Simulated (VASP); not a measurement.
# From one sheet to two: 1T-ZrSe2 monolayer, part 3 of 6

Aim: relax 1T-ZrSe2 monolayer, place its levels against the vacuum, then find how two sheets stack and bind.

VASP 6.6.1, plane waves and PAW; the level of theory is named at each step.

So far. Step 2 (Relaxing the monolayer): The run ended after 6 ionic steps, 0.070 eV below its first step, once forces and stress met EDIFFG = -0.015. Step 3 (A second relaxation): The start already met the threshold, so nothing moved.

**4. Vacuum level and density of states (continued)**

Level of this step: optB86b-vdW; plane waves and PAW (Zr_sv, Se) (VASP).

ELF in the ca plane at fractional y = 0.000, with atoms of Zr within 0.2 Å of it. It is the smooth field of the valence electrons, not physical close to the nuclei.

Values, 6 rows by 16 columns, each cell a mean:
```
0.00 0.00 0.00 0.00 0.00 0.01 0.07 0.13 0.63 0.65 0.13 0.07 0.01 0.00 0.00 0.00
0.00 0.00 0.00 0.00 0.00 0.06 0.37 0.56 0.27 0.27 0.55 0.38 0.06 0.00 0.02 0.00
0.00 0.00 0.00 0.00 0.01 0.17 0.64 0.78 0.43 0.42 0.78 0.65 0.18 0.01 0.00 0.00
0.00 0.00 0.00 0.00 0.01 0.14 0.58 0.75 0.35 0.34 0.75 0.59 0.14 0.01 0.00 0.00
0.00 0.00 0.00 0.02 0.00 0.03 0.24 0.39 0.37 0.38 0.39 0.24 0.03 0.00 0.00 0.00
0.00 0.00 0.00 0.00 0.01 0.00 0.04 0.09 0.67 0.68 0.09 0.04 0.00 0.00 0.00 0.00
```
Columns run along c (16.0 Å, from fractional 0.10 to 0.83 of the cell), rows up along a (3.8 Å). Atoms in or near the plane, at fractional coordinates: Zr at (0.50, 0.00).

The map of layer states is cut here 0.5 eV above the Fermi level, so it leaves out the states above that.

The vacuum level lies 5.68 eV above the highest filled level at the upper face; both faces agree, as the slab has next to no dipole.

The program found no field-free point at its default tolerance, but its printed level agrees with the flat part of the planar average.

**5. The slab in a field, field -0.1**

A field across the slab, with the atoms held, gives the electronic response: the dipole changes linearly with the field, and the energy has a linear term from the slab's own dipole and a quadratic one from its polarisability.

Contents of INCAR:

```
SYSTEM = ZrSe2
PREC = Normal
ENCUT = 350
EDIFF = 1E-06
NELM = 120
ISMEAR = 0
SIGMA = 0.03
LREAL = .FALSE.
ALGO = Fast
GGA = MK
AGGAC = 0
LUSE_VDW = .TRUE.
PARAM1 = 0.1234
PARAM2 = 1
LASPH = .TRUE.
NBANDS = 18
LORBIT = 11
LWAVE = .FALSE.
LCHARG = .FALSE.
KPAR = 4
IDIPOL = 3
LDIPOL = .TRUE.
DIPOL = 0.5 0.5 0.5
EFIELD = -0.1
```

Contents of POSCAR:

```
ZrSe2
1.0
    3.7613390248      0.0000000000      0.0000000000
   -1.8806695124      3.2574151477      0.0000000000
    0.0000000000      0.0000000000     22.0000000000
Zr Se
1 2
Direct
    0.0000000000      0.0000000000      0.5000000000
    0.3333333333      0.6666666667      0.4276003722
    0.6666666667      0.3333333333      0.5723996278
```

Contents of KPOINTS:

```
Automatic mesh
0
Gamma
9 9 1
0 0 0
```

PAW data sets: Zr_sv and Se (PBE family, release 64).

Started as:

```sh
> mpirun -np 4 vasp_std
```

The program printed:

```text
[... set-up lines as in an earlier step ...]
 entering main loop
       N       E                     dE             d eps       ncg     rms          rms(c)
DAV:   1     0.127647211687E+03    0.12765E+03   -0.89306E+03   584   0.744E+02
DAV:   2    -0.118734642796E+01   -0.12883E+03   -0.12665E+03   588   0.190E+02
DAV:   3    -0.152095579013E+02   -0.14022E+02   -0.13988E+02   780   0.535E+01
DAV:   4    -0.154407933318E+02   -0.23124E+00   -0.23085E+00   638   0.760E+00
DAV:   5    -0.154524319976E+02   -0.11639E-01   -0.11635E-01   694   0.116E+00    0.131E+01
RMM:   6    -0.137824591252E+02    0.16700E+01   -0.34092E+00   510   0.945E+00    0.536E+00
RMM:   7    -0.137699818756E+02    0.12477E-01   -0.10498E+00   598   0.449E+00    0.186E+00
RMM:   8    -0.137756597416E+02   -0.56779E-02   -0.24519E-01   622   0.259E+00    0.569E-01
RMM:   9    -0.137746465604E+02    0.10132E-02   -0.14619E-01   674   0.165E+00    0.618E-01
RMM:  10    -0.137689229371E+02    0.57236E-02   -0.38342E-02   656   0.108E+00    0.206E-01
RMM:  11    -0.137703740974E+02   -0.14512E-02   -0.22200E-02   724   0.639E-01    0.321E-01
RMM:  12    -0.137696658520E+02    0.70825E-03   -0.81045E-03   698   0.468E-01    0.478E-02
RMM:  13    -0.137699181983E+02   -0.25235E-03   -0.47271E-03   757   0.276E-01    0.269E-02
RMM:  14    -0.137699458510E+02   -0.27653E-04   -0.14851E-03   773   0.174E-01    0.347E-02
RMM:  15    -0.137699727244E+02   -0.26873E-04   -0.68402E-04   758   0.111E-01    0.543E-03
RMM:  16    -0.137699801607E+02   -0.74363E-05   -0.33229E-04   760   0.842E-02    0.195E-02
RMM:  17    -0.137700641149E+02   -0.83954E-04   -0.19152E-04   745   0.551E-02    0.657E-03
RMM:  18    -0.137701405479E+02   -0.76433E-04   -0.88369E-05   713   0.382E-02    0.527E-03
RMM:  19    -0.137701544530E+02   -0.13905E-04   -0.44902E-05   692   0.260E-02    0.652E-03
RMM:  20    -0.137701638450E+02   -0.93921E-05   -0.18103E-05   650   0.196E-02    0.289E-03
RMM:  21    -0.137701686370E+02   -0.47919E-05   -0.96664E-06   600   0.138E-02    0.239E-03
RMM:  22    -0.137701694886E+02   -0.85166E-06   -0.45902E-06   526   0.983E-03
   1 F= -.13770169E+02 E0= -.13770169E+02  d E =-.279341E-13
```

Elapsed: 96 s, on 4 MPI ranks of Intel Xeon Platinum 8259CL at 2.50GHz (Skylake/Cascade Lake), shared host; peak memory 1.6 GiB.

Parts of OUTCAR (step 5):

```text
   NELECT =      24.0000    total number of electrons

 dipolmoment           0.000000      0.000000     -0.035860 electrons x Angstroem

 E-fermi :  -2.5862

 k-point     1 :       0.0000    0.0000    0.0000
  band No.  band energies     occupation
    ...
      8      -5.3603      2.00000
      9      -5.3603      2.00000
     10      -4.1015      2.00000
     11      -2.8553      2.00000
     12      -2.8553      2.00000
     13      -1.7733      0.00000
     14      -1.7733      0.00000
     15      -1.2438      0.00000
     16       1.2939      0.00000
     17       1.6095      0.00000
    ...

Total vdW correction in eV:      4.1217310

  Total        0.0238342      0.0238342     -0.1003382      0.0000000      0.0000000     -0.0000000
  in kB        0.1416682      0.1416682     -0.5964011      0.0000000      0.0000000     -0.0000000
  external PRESSURE =      -0.1043549 kB  Pullay stress =       0.0000000 kB

 POSITION                                       TOTAL-FORCE (eV/Angst)
 -----------------------------------------------------------------------------------
      0.00000      0.00000     11.00000        -0.000000     -0.000000      0.031963
     -0.00000      2.17161      9.40721         0.000000      0.000000     -0.023675
      1.88067      1.08581     12.59279         0.000000     -0.000000     -0.008288
 -----------------------------------------------------------------------------------
    total drift:                               -0.000001      0.000000     -0.001021

  FREE ENERGIE OF THE ION-ELECTRON SYSTEM (eV)
  ---------------------------------------------------
  free  energy   TOTEN  =       -13.7701694886 eV

  energy  without entropy=      -13.7701694886  energy(sigma->0) =      -13.77016949

Total vdW correction in eV:      4.1217349

 vacuum level on the upper side and lower side of the slab         3.023         1.430

[... 8 parts as in an earlier step ...]

[... 9 further parts left out ...]
```

Numbers from this step:

* Fermi energy: -2.586 eV
* dipole moment: 0, 0, -0.03586 e·Å
* gap on the k-mesh: 0.4176 eV

VASP counts the dipole in electrons times Å, so a positive number points the physical dipole along −c. A positive EFIELD is likewise a physical field along −c.

Energy at zero smearing: -13.77017 eV.

**6. The slab in a field, field 0.1**

Changes to INCAR since step 5:

```diff
@@ -23,2 +23,2 @@
 DIPOL = 0.5 0.5 0.5
-EFIELD = -0.1
+EFIELD = 0.1
```

POSCAR is that of step 5.

KPOINTS is that of step 5.

Started as:

```sh
> mpirun -np 4 vasp_std
```

The program printed:

```text
[... set-up lines as in an earlier step ...]
 entering main loop
       N       E                     dE             d eps       ncg     rms          rms(c)
DAV:   1     0.130407842576E+03    0.13041E+03   -0.88990E+03   576   0.744E+02
DAV:   2    -0.110196326713E+01   -0.13151E+03   -0.12961E+03   594   0.191E+02
DAV:   3    -0.152255355957E+02   -0.14124E+02   -0.14090E+02   780   0.543E+01
DAV:   4    -0.154422782521E+02   -0.21674E+00   -0.21637E+00   624   0.749E+00
[...]
RMM:  20    -0.137701653710E+02   -0.11225E-04   -0.16947E-05   641   0.192E-02    0.235E-03
RMM:  21    -0.137701686956E+02   -0.33246E-05   -0.92222E-06   582   0.133E-02    0.251E-03
RMM:  22    -0.137701695241E+02   -0.82852E-06   -0.44968E-06   536   0.102E-02
   1 F= -.13770170E+02 E0= -.13770170E+02  d E =-.516742E-13
```

Run time: 1.8 min. Hardware: 4 MPI ranks; peak memory 1.6 GiB; 7 min of CPU time.

From OUTCAR (step 6):

```text
  Total        0.0229906      0.0229906     -0.1010532      0.0000000     -0.0000000      0.0000000
  in kB        0.1366543      0.1366543     -0.6006515      0.0000000     -0.0000000      0.0000000
  external PRESSURE =      -0.1091143 kB  Pullay stress =       0.0000000 kB

 POSITION                                       TOTAL-FORCE (eV/Angst)
 -----------------------------------------------------------------------------------
      0.00000      0.00000     11.00000         0.000000     -0.000000     -0.031980
     -0.00000      2.17161      9.40721         0.000000      0.000000      0.008313
      1.88067      1.08581     12.59279        -0.000000     -0.000000      0.023668
 -----------------------------------------------------------------------------------
    total drift:                                0.000001     -0.000000      0.000844

  FREE ENERGIE OF THE ION-ELECTRON SYSTEM (eV)
  ---------------------------------------------------
  free  energy   TOTEN  =       -13.7701695241 eV

  energy  without entropy=      -13.7701695241  energy(sigma->0) =      -13.77016952

[... 2 parts as in an earlier step ...]

[... 1 further part left out ...]
[key lines of the parts left out:]
E-fermi :  -2.5844
```

This step gave:

| Quantity | Value |
| --- | --- |
| Fermi energy | -2.584 eV |
| dipole moment | 0, 0, 0.03586 e·Å |

Energy at zero smearing: -13.77017 eV.

**7. With spin-orbit coupling**

This step: optB86b-vdW, spin-orbit coupling; plane waves and PAW (Zr_sv, Se) (VASP 6.6.1).

For heavy elements spin-orbit coupling shifts the highest filled levels.

Changes to INCAR since step 6:

```diff
@@ -15,4 +15,8 @@
 LASPH = .TRUE.
-NBANDS = 18
-LORBIT = 11
+LNONCOLLINEAR = .TRUE.
+MAGMOM = 0 0 0 0 0 0 0 0 0
+NBANDS = 36
+GGA_COMPAT = .FALSE.
+LSORBIT = .TRUE.
+LMAXMIX = 4
 LWAVE = .FALSE.
@@ -23,2 +27 @@
 DIPOL = 0.5 0.5 0.5
-EFIELD = 0.1
```

POSCAR is that of step 6.

KPOINTS is that of step 6.

Contents of KPOINTS_OPT:

```
Line mode
14
Line-mode
Reciprocal
  0.00000000   0.00000000   0.00000000 GAMMA
  0.50000000   0.00000000   0.00000000 M

  0.50000000   0.00000000   0.00000000 M
  0.33333333   0.33333333   0.00000000 K

  0.33333333   0.33333333   0.00000000 K
  0.00000000   0.00000000   0.00000000 GAMMA
```

Started as:

```sh
> mpirun -np 4 vasp_ncl
```

The program printed:

```text
[... set-up lines as in an earlier step ...]
 entering main loop
       N       E                     dE             d eps       ncg     rms          rms(c)
DAV:   1     0.171298813284E+03    0.17130E+03   -0.81786E+03  1048   0.747E+02
DAV:   2     0.650610261359E+01   -0.16479E+03   -0.15860E+03  1204   0.209E+02
DAV:   3    -0.143487704038E+02   -0.20855E+02   -0.20685E+02  1312   0.665E+01
DAV:   4    -0.155227199807E+02   -0.11739E+01   -0.11683E+01  1360   0.146E+01
DAV:   5    -0.155512851654E+02   -0.28565E-01   -0.28548E-01  1240   0.192E+00    0.136E+01
RMM:   6    -0.138922052949E+02    0.16591E+01   -0.34818E+00  1026   0.946E+00    0.554E+00
RMM:   7    -0.138786184571E+02    0.13587E-01   -0.10464E+00  1212   0.448E+00    0.191E+00
RMM:   8    -0.138758991287E+02    0.27193E-02   -0.21460E-01  1329   0.241E+00    0.824E-01
RMM:   9    -0.138781256759E+02   -0.22265E-02   -0.75293E-02  1469   0.111E+00    0.365E-01
RMM:  10    -0.138794909848E+02   -0.13653E-02   -0.32997E-02  1464   0.719E-01    0.274E-01
RMM:  11    -0.138801752506E+02   -0.68427E-03   -0.14168E-02  1357   0.660E-01    0.223E-01
RMM:  12    -0.138787637613E+02    0.14115E-02   -0.87268E-03  1374   0.460E-01    0.953E-02
RMM:  13    -0.138784993092E+02    0.26445E-03   -0.32346E-03  1500   0.285E-01    0.327E-02
RMM:  14    -0.138783603440E+02    0.13897E-03   -0.17117E-03  1567   0.173E-01    0.145E-02
RMM:  15    -0.138780914202E+02    0.26892E-03   -0.64707E-04  1617   0.103E-01    0.120E-02
RMM:  16    -0.138782553729E+02   -0.16395E-03   -0.32368E-04  1569   0.686E-02    0.111E-02
RMM:  17    -0.138784472383E+02   -0.19187E-03   -0.14741E-04  1575   0.506E-02    0.567E-03
RMM:  18    -0.138785004281E+02   -0.53190E-04   -0.80814E-05  1533   0.343E-02    0.328E-03
RMM:  19    -0.138785093715E+02   -0.89435E-05   -0.33264E-05  1478   0.234E-02    0.307E-03
RMM:  20    -0.138785136796E+02   -0.43081E-05   -0.16672E-05  1390   0.166E-02    0.373E-03
RMM:  21    -0.138785156013E+02   -0.19216E-05   -0.75130E-06  1306   0.123E-02    0.262E-03
WARNING in EDDRMM: call to ZHEGV failed, returncode =   8  4      9
RMM:  22    -0.138785165490E+02   -0.94777E-06   -0.47669E-06  1298   0.122E-02
   1 F= -.13878517E+02 E0= -.13878517E+02  d E =-.108103E-10  mag=    -0.0000     0.0000     0.0000
 Start KPOINTS_OPT (optional k-point list driver)
k-point batch [1-12\42]
       N       E                     dE             ncg
DAV:   1    -0.278336472275E+04   -0.53536E+04     1112
DAV:   2    -0.462741457928E+04   -0.18440E+04     1124
DAV:   3    -0.487325450482E+04   -0.24584E+03     1340
DAV:   4    -0.488945134967E+04   -0.16197E+02     1340
DAV:   5    -0.488994343183E+04   -0.49208E+00     1280
DAV:   6    -0.488995131847E+04   -0.78866E-02     1232
DAV:   7    -0.488995156808E+04   -0.24961E-03     1344
DAV:   8    -0.488995157518E+04   -0.70970E-05     1112
DAV:   9    -0.488995157549E+04   -0.31016E-06      868
[...]
k-point batch [37-42\42]
       N       E                     dE             ncg
DAV:   1     0.158762030311E+04   -0.16095E+04      512
DAV:   2     0.557076858174E+03   -0.10305E+04      576
DAV:   3     0.417735918459E+03   -0.13934E+03      640
DAV:   4     0.408170155240E+03   -0.95658E+01      720
DAV:   5     0.407819543306E+03   -0.35061E+00      632
DAV:   6     0.407813054043E+03   -0.64893E-02      616
DAV:   7     0.407812724674E+03   -0.32937E-03      692
DAV:   8     0.407812720152E+03   -0.45217E-05      608
DAV:   9     0.407812720037E+03   -0.11523E-06      428
```

Elapsed: 4.6 min, on 4 MPI ranks; peak memory 2.8 GiB; 18 min of CPU time.

From OUTCAR (step 7):

```text
   k-points           NKPTS =     12   k-points in BZ     NKDIM =     12   number of bands    NBANDS=     36

   NELECT =      24.0000    total number of electrons

 E-fermi :  -2.5633

 k-point     1 :       0.0000    0.0000    0.0000
  band No.  band energies     occupation
    ...
     20      -4.1355      1.00000
     21      -2.9812      1.00000
     22      -2.9812      1.00000
     23      -2.6951      1.00000
     24      -2.6951      1.00000
     25      -1.7759      0.00000
     26      -1.7759      0.00000
     27      -1.7677      0.00000
     28      -1.7677      0.00000
     29      -1.2334      0.00000
    ...

Total vdW correction in eV:      4.1217743

  Total        0.0250419      0.0250419     -0.0885325      0.0000000      0.0000000     -0.0000000
  in kB        0.1488466      0.1488466     -0.5262292      0.0000000      0.0000000     -0.0000000
  external PRESSURE =      -0.0761787 kB  Pullay stress =       0.0000000 kB

 POSITION                                       TOTAL-FORCE (eV/Angst)
 -----------------------------------------------------------------------------------
      0.00000      0.00000     11.00000         0.000000      0.000000      0.000000
     -0.00000      2.17161      9.40721        -0.000000      0.000000     -0.010769
      1.88067      1.08581     12.59279         0.000000      0.000000      0.010769
 -----------------------------------------------------------------------------------
    total drift:                               -0.000000      0.000000      0.000000

  FREE ENERGIE OF THE ION-ELECTRON SYSTEM (eV)
  ---------------------------------------------------
  free  energy   TOTEN  =       -13.8785165490 eV

  energy  without entropy=      -13.8785165490  energy(sigma->0) =      -13.87851655

Total vdW correction in eV:      4.1217656

 vacuum level on the upper side and lower side of the slab         1.981         1.981

 Spin-Orbit-Coupling matrix elements
 Ion:    1  E_soc:     -0.1410224
 Ion:    2  E_soc:     -0.0397250
 Ion:    3  E_soc:     -0.0397250

[... 8 parts as in an earlier step ...]

[... 8 further parts left out ...]
```

This step gave:

```
free energy (TOTEN)               : -13.88 eV
Fermi energy                      : -2.563 eV
least gap on mesh and path        : 0.2381 eV
least direct gap on mesh and path : 0.9191 eV
dipole moment                     : 0, 0, 0 e·Å
```

On-site spin-orbit energy by atom:

| atom | on-site spin-orbit energy (eV) |
| --- | --- |
| Zr1 | -0.141 |
| Se2 | -0.040 |
| Se3 | -0.040 |

Electronic bands along the path, in eV, zero at the valence-band top; v1 is the highest filled band, c1 the lowest empty one:

| point | v4 | v3 | v2 | v1 | c1 | c2 | c3 | c4 |
| --- | --- | --- | --- | --- | --- | --- | --- | --- |
| Γ | -0.29 | -0.29 | 0.00 | 0.00 | 0.92 | 0.92 | 0.93 | 0.93 |
| 0.46 of the way | -1.14 | -1.14 | -0.90 | -0.90 | 0.69 | 0.69 | 1.97 | 1.97 |
| M | -1.75 | -1.75 | -1.18 | -1.18 | 0.24 | 0.24 | 2.44 | 2.44 |
| 0.54 of the way | -2.36 | -2.36 | -1.78 | -1.78 | 1.11 | 1.11 | 2.39 | 2.39 |
| K | -2.33 | -2.33 | -2.16 | -2.16 | 1.72 | 1.72 | 2.18 | 2.18 |
| 0.54 of the way | -1.78 | -1.78 | -0.95 | -0.95 | 1.18 | 1.18 | 1.55 | 1.55 |
| Γ | -0.29 | -0.29 | 0.00 | 0.00 | 0.92 | 0.92 | 0.93 | 0.93 |

On this path the gap is indirect, 0.24 eV, with the valence top at Γ and the conduction bottom at M. The least direct gap is 0.92 eV.

[end of part 3 of 6]

[Lines on the potential files, build, host, timing and source positions are cut from VASP's logs without a mark.]

[Logs are printed without paths, hosts, clocks, repeated set-up lines and the standing remarks that a program may print on its own settings, such as how far it seeks lower states.]

[Hosts, paths, dates, database ids (printed as entryN), source tags and the programs' standing remarks are cut or masked in the printed files.]

[Runs that stopped without an error message from VASP are left out.]

[In band tables of VASP the shares of atoms and orbitals are scaled to a sum of 1 inside the atoms' spheres.]
